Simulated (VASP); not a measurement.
Level of theory: SCAN meta-GGA, VASP's PBE PAW potentials (set 64) (plane waves; VASP).

The input files of a VASP run:

File KPOINTS_OPT:
```
k-points along high-symmetry lines
10
Line-mode
Reciprocal
  0.000000   0.000000   0.000000 ! GAMMA
  0.500000   0.000000   0.500000 ! X

  0.500000   0.000000   0.500000 ! X
  0.625000   0.250000   0.625000 ! U

  0.375000   0.375000   0.750000 ! K
  0.000000   0.000000   0.000000 ! GAMMA

  0.000000   0.000000   0.000000 ! GAMMA
  0.500000   0.500000   0.500000 ! L

  0.500000   0.500000   0.500000 ! L
  0.500000   0.250000   0.750000 ! W

  0.500000   0.250000   0.750000 ! W
  0.500000   0.000000   0.500000 ! X
```

INCAR:
```
SYSTEM=VN
PREC=Accurate; ENCUT=520; LREAL=.False.
LASPH=.True.
EDIFF=1E-7; NELM=100; ALGO=Normal
LMAXMIX=4; LMIXTAU=.True.
ISMEAR=-5
METAGGA=SCAN
ISIF=2
LWAVE=.False.; LCHARG=.False.; LORBIT=11
NEDOS=601
```

POSCAR:
```
VN
1
    0.0000000000     2.0482255063     2.0482255063
    2.0482255063     0.0000000000     2.0482255063
    2.0482255063     2.0482255063     0.0000000000
V N
1 1
Direct
  0.0000000000   0.0000000000   0.0000000000
  0.5000000000   0.5000000000   0.5000000000
```

**KPOINTS**
```
Automatic mesh
0
G
17 17 17
```

POTCAR, in this order: V_sv N (PBE.64 set). Program: vasp_std.

Output of the run:

File OSZICAR:
```
       N       E                     dE             d eps       ncg     rms          rms(c)
DAV:   1     0.139194810915E+03    0.13919E+03   -0.10313E+04  4290   0.161E+03
DAV:   2    -0.317813617753E+02   -0.17098E+03   -0.16654E+03  4650   0.441E+02
DAV:   3    -0.395305046263E+02   -0.77491E+01   -0.76741E+01  4706   0.963E+01
DAV:   4    -0.396464499340E+02   -0.11595E+00   -0.11571E+00  4940   0.114E+01
DAV:   5    -0.396477272734E+02   -0.12773E-02   -0.12872E-02  4774   0.113E+00    0.346E+01
DAV:   6    -0.288808110587E+02    0.10767E+02   -0.39500E+01  5598   0.887E+01    0.951E+00
DAV:   7    -0.292860237247E+02   -0.40521E+00   -0.10240E+01  4990   0.435E+01    0.964E+00
DAV:   8    -0.291476008797E+02    0.13842E+00   -0.11160E+00  4645   0.144E+01    0.155E+00
DAV:   9    -0.291094305899E+02    0.38170E-01   -0.20806E-01  4330   0.555E+00    0.706E-01
DAV:  10    -0.290934998253E+02    0.15931E-01   -0.28201E-02  4310   0.276E+00    0.353E-01
DAV:  11    -0.290920430669E+02    0.14568E-02   -0.53612E-03  4320   0.103E+00    0.114E-01
DAV:  12    -0.290926612332E+02   -0.61817E-03   -0.77321E-04  4325   0.358E-01    0.640E-02
DAV:  13    -0.290926820918E+02   -0.20859E-04   -0.40164E-05  4565   0.820E-02    0.160E-02
DAV:  14    -0.290927149748E+02   -0.32883E-04   -0.69284E-05  4290   0.970E-02    0.476E-03
DAV:  15    -0.290927096165E+02    0.53583E-05   -0.24825E-06  4370   0.211E-02    0.536E-03
DAV:  16    -0.290927087186E+02    0.89789E-06   -0.24598E-07  4285   0.735E-03    0.294E-03
DAV:  17    -0.290927010486E+02    0.76700E-05   -0.12290E-06  4290   0.157E-02    0.427E-03
DAV:  18    -0.290927017588E+02   -0.71023E-06   -0.30164E-07  4290   0.765E-03    0.415E-03
DAV:  19    -0.290927012882E+02    0.47062E-06   -0.96180E-08  2145   0.408E-03    0.119E-03
DAV:  20    -0.290927009344E+02    0.35381E-06   -0.27944E-08  2145   0.173E-03    0.872E-04
DAV:  21    -0.290927008615E+02    0.72853E-07   -0.74985E-09  2145   0.104E-03
   1 F= -.29092701E+02 E0= -.29092701E+02  d E =0.000000E+00
       N       E                     dE             ncg
```

**OUTCAR**
```
------------------------ aborting loop because EDIFF is reached ----------------------------------------
  FORCE on cell =-STRESS in cart. coord.  units (eV):
  Direction    XX          YY          ZZ          XY          YZ          ZX
  --------------------------------------------------------------------------------------
  Total       -0.0169020     -0.0169020     -0.0169020      0.0000000     -0.0000000     -0.0000000
  in kB       -1.5757397     -1.5757397     -1.5757397      0.0000000     -0.0000000     -0.0000000
  external PRESSURE =      -1.5757397 kB  Pullay stress =       0.0000000 kB
  volume of cell :       17.19
      direct lattice vectors                 reciprocal lattice vectors
     0.000000000  2.048225506  2.048225506    -0.244113746  0.244113746  0.244113746
     2.048225506  0.000000000  2.048225506     0.244113746 -0.244113746  0.244113746
     2.048225506  2.048225506  0.000000000     0.244113746  0.244113746 -0.244113746
 POSITION                                       TOTAL-FORCE (eV/Angst)
 -----------------------------------------------------------------------------------
      0.00000      0.00000      0.00000         0.000000      0.000000      0.000000
      2.04823      2.04823      2.04823        -0.000000     -0.000000      0.000000
 -----------------------------------------------------------------------------------
    total drift:                                0.000000     -0.000000     -0.000000
  FREE ENERGIE OF THE ION-ELECTRON SYSTEM (eV)
  ---------------------------------------------------
  free  energy   TOTEN  =       -29.0927008615 eV

  energy  without entropy=      -29.0927008615  energy(sigma->0) =      -29.09270086

 total charge

# of ion       s       p       d       tot
------------------------------------------
    1        2.239   6.288   3.137  11.664
    2        1.261   2.562   0.000   3.823
--------------------------------------------------
tot          3.500   8.850   3.137  15.488
```
(Selected blocks of OUTCAR.)

For a metal the tetrahedron method with Blöchl corrections gives inexact stress and forces.

The compound is VN in the rock salt structure, which distorts at low temperature. It was relaxed first. The run is not spin-polarised, so no magnetic state was tried. VASP warned that the highest band is occupied, so more bands are needed.
